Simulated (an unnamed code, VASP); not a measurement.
# Cross-check of SnO between VASP and the unnamed code, part 2 of 2

One calculation is typed for both programs; each brings its own data sets. How far apart do they land? The cell is generated by rule, not measured, and may not be a known phase. The cell is taken from a series of runs on this material, whose earlier steps may have relaxed, scaled, displaced or heated it; both programs get it as it stands.

VASP 6.6.1 and the unnamed code.

So far. Step 5 (unnamed code: single point, PBEsol, pair 2): The run ends at a pressure of 0.31 GPa, with forces up to 0.56 eV/Å.

### Step 6. VASP: single point, PBEsol, pair 2 (continued)

Level of this step: PBEsol; plane waves and PAW (Sn_d, O); invented cell (VASP).

Numbers of over 12 decimals in the logs are rounded to 6 here.

Parts of OUTCAR (step 6):

```text
  Total        0.0063610      0.0701140      0.0701140      0.0000000     -0.0419049      0.0000000
  in kB        0.3486157      3.8426274      3.8426274      0.0000000     -2.2966182      0.0000000
  external PRESSURE =       2.6779568 kB  Pullay stress =       0.0000000 kB

 POSITION                                       TOTAL-FORCE (eV/Angst)
 -----------------------------------------------------------------------------------
      0.00000      0.01334      0.01334         0.000000      0.387980      0.387980
      1.54028      1.44128      1.44128         0.000000     -0.387980     -0.387980
 -----------------------------------------------------------------------------------
    total drift:                               -0.000000      0.000529      0.000530

  FREE ENERGIE OF THE ION-ELECTRON SYSTEM (eV)
  ---------------------------------------------------
  free  energy   TOTEN  =       -10.6812612667 eV

  energy  without entropy=      -10.6811602138  energy(sigma->0) =      -10.68122758

[... 2 parts as in an earlier step ...]

[... 1 further part left out ...]
[key lines of the parts left out:]
E-fermi :   8.6849
```

The run ends at a pressure of 0.27 GPa, with forces up to 0.55 eV/Å.

### Step 7. Side by side

The two programs side by side:

```
      quantity  unnamed  VASP  difference
pressure (GPa)    0.31  0.27       +0.04
```

Forces (eV/Å; atoms numbered as in POSCAR):

```
atom        unnamed x, y, z           VASP x, y, z
 Sn1    0.000, 0.396, 0.396    0.000, 0.388, 0.388
  O2  0.000, -0.396, -0.396  0.000, -0.388, -0.388
```

The forces differ by 6.5 meV/Å r.m.s., which is 2.1 % of the r.m.s. force of 0.317 eV/Å (both taken over all components).

### Step 8. VASP: single point, PBEsol, pair 3

With cell and atoms fixed, the geometry can't cause a difference; cores, projectors, grids and the points listed under the comparison can.

File INCAR:

```
SYSTEM = SnO
PREC = Accurate
ENCUT = 600
EDIFF = 1E-06
NELM = 120
ISMEAR = 1
SIGMA = 0.15
LREAL = .FALSE.
ALGO = Normal
GGA = PS
NBANDS = 16
LORBIT = 11
LWAVE = .FALSE.
LCHARG = .FALSE.
ISIF = 2
LASPH = .TRUE.
GGA_COMPAT = .FALSE.
KPAR = 2
```

File POSCAR:

```
SnO
1.0
    3.0805550157      0.0000000000      0.0000000000
    0.0000000000      3.0805550157      0.0000000000
    0.0000000000      0.0000000000      3.0805550157
Sn O
1 1
Direct
    0.0000000000      0.0068058794      0.0068058794
    0.5000000000      0.4495014726      0.4495014726
```

File KPOINTS:

```
Automatic mesh
0
Gamma
12 12 12
0 0 0
```

Potentials, in the order of the species: Sn_d and O (PBE family, release 64).

On the command line:

```console
mpirun -np 2 vasp_std
```

What it wrote:

```text
[... set-up lines as in an earlier step ...]
 entering main loop
       N       E                     dE             d eps       ncg     rms          rms(c)
DAV:   1     0.147922631339E+03    0.14792E+03   -0.11436E+04 10000   0.214E+03
DAV:   2    -0.317204587163E+00   -0.14824E+03   -0.14224E+03 10984   0.441E+02
DAV:   3    -0.120952395356E+02   -0.11778E+02   -0.11732E+02 11128   0.104E+02
DAV:   4    -0.123203467015E+02   -0.22511E+00   -0.22507E+00 11760   0.153E+01
[...]
DAV:  11    -0.107425368604E+02    0.11938E-04   -0.10039E-04 12624   0.177E-01    0.171E-02
DAV:  12    -0.107425333046E+02    0.35559E-05   -0.16305E-05 14336   0.451E-02    0.321E-03
DAV:  13    -0.107425334050E+02   -0.10042E-06   -0.13058E-06  6232   0.108E-02
   1 F= -.10742533E+02 E0= -.10742518E+02  d E =-.460767E-04
```

From OUTCAR (step 8):

```text
  Total        0.0479394      0.1948808      0.1948808      0.0000000     -0.0870527      0.0000000
  in kB        2.6273407     10.6805290     10.6805290      0.0000000     -4.7709612      0.0000000
  external PRESSURE =       7.9961329 kB  Pullay stress =       0.0000000 kB

 POSITION                                       TOTAL-FORCE (eV/Angst)
 -----------------------------------------------------------------------------------
      0.00000      0.02097      0.02097         0.000000      0.556821      0.556821
      1.54028      1.38471      1.38471         0.000000     -0.556821     -0.556821
 -----------------------------------------------------------------------------------
    total drift:                               -0.000000      0.000358      0.000359

  FREE ENERGIE OF THE ION-ELECTRON SYSTEM (eV)
  ---------------------------------------------------
  free  energy   TOTEN  =       -10.7425334050 eV

  energy  without entropy=      -10.7424873283  energy(sigma->0) =      -10.74251805

[... 2 parts as in an earlier step ...]

[... 1 further part left out ...]
[key lines of the parts left out:]
E-fermi :   8.7063
```

The run ends at a pressure of 0.80 GPa, with forces up to 0.79 eV/Å.

### Step 9. The unnamed code: single point, PBEsol, pair 3

The same cell, functional, mesh and smearing now go to the unnamed code, which takes its cutoff from its data sets.

The cell is taken from a series of runs on this material, whose earlier steps may have relaxed, scaled, displaced or heated it; both programs get it as it stands.

File input.yaml:

```yaml
crystal:
  lattice:
    - [3.0805550157, 0.0, 0.0]
    - [0.0, 3.0805550157, 0.0]
    - [0.0, 0.0, 3.0805550157]
  atoms:
    - { symbol: Sn, position: [0.0, 0.0068058794, 0.0068058794] }
    - { symbol: O, position: [0.5, 0.4495014726, 0.4495014726] }
kpoints:
  mp_grid: { grid: [12, 12, 12] }
hamiltonian:
  xc: pbesol
scf:
  occupations: { method: methfessel_paxton, width: 0.15 }
output:
  forces: true
  stress: true
  eigenvalues: true
```

On the command line:

```console
dft run input.yaml --threads 4 --pin off --max-ram 7168MiB --backend cpu --events-out ev --progress --plain --runs-dir out
```

What it wrote:

```text
[...]
Crystal: 2 atoms, lattice volume = 29.234 Å³
Basis set: ecut = 420 eV, 587 PW (Γ), exchange–correlation on 48×48×48 points (8 copies of the dense FFT grid, shifted against one another)
Bands: 14, of which v1, the nominal top of the filled ones, is band 10 counted from 1 (9 counted from 0)
Symmetry: 4 space group operations
[...]
k-points: 301 of 1728 (time reversal used)
[...]
--- Band table (eV; the first three rows and the last of 301) ---
  k-point 0: bands = [... 6 lower, 4.5375, 9.1339, 9.1977, 9.2966, 18.8557, 19.4480, 20.3414, 21.0147]
  k-point 1: bands = [... 6 lower, 4.4320, 9.1817, 9.2295, 9.3363, 18.2350, 19.3283, 20.2950, 21.0236]
  k-point 2: bands = [... 6 lower, 4.1376, 9.3141, 9.3245, 9.4689, 16.8890, 19.4332, 20.1542, 21.0483]
  k-point 300: bands = [... 6 lower, 8.0708, 8.1338, 8.3973, 10.8867, 11.8229, 12.2376, 12.2452, 24.3031]
[key lines of the parts left out:]
SCF converged after 6 iterations
Free energy (F): -6509.325925 eV
Fermi energy:    12.091821 eV
P = ⅓ Tr σ = 0.8202 GPa (8.202 kbar)
```

Elapsed: 2.4 s, on 4 threads of Arm Neoverse V2, shared host.

The run ends at a pressure of 0.82 GPa, with forces up to 0.80 eV/Å.

### Step 10. Differences

Both answers:

```
      quantity  unnamed  VASP  difference
pressure (GPa)    0.82  0.80       +0.02
```

Forces (eV/Å; atoms numbered as in POSCAR):

```
atom        unnamed x, y, z           VASP x, y, z
 Sn1    0.000, 0.569, 0.569    0.000, 0.557, 0.557
  O2  0.000, -0.569, -0.569  0.000, -0.557, -0.557
```

The forces differ by 9.6 meV/Å r.m.s., which is 2.1 % of the r.m.s. force of 0.455 eV/Å (both taken over all components).

### Step 11. Results

* r.m.s. force difference (single point, PBEsol, pair 1): 4.0 meV/Å
* r.m.s. force difference (single point, PBEsol, pair 2): 2.1 % of the r.m.s. force
* r.m.s. force difference (single point, PBEsol, pair 3): 2.1 % of the r.m.s. force

The r.m.s. force difference is 2.1 % of the r.m.s. force (single point, PBEsol, pair 3), within the 3 % picked in this series as the mark of a large difference. 4 further pairs of this series are not shown here. Such differences can come from data sets, numerical settings and the points named under the comparisons, not from the functional's error against experiment.

[Lines on the potential files, build, host, timing and source positions are cut from VASP's logs without a mark.]

[Logs are printed without paths, hosts, clocks, repeated set-up lines and the standing remarks that a program may print on its own settings, such as how far it seeks lower states.]

[Hosts, paths, dates, database ids (printed as entryN), source tags and the programs' standing remarks are cut or masked in the printed files.]

[VASP runs that did not converge can be left out without a line of their own.]
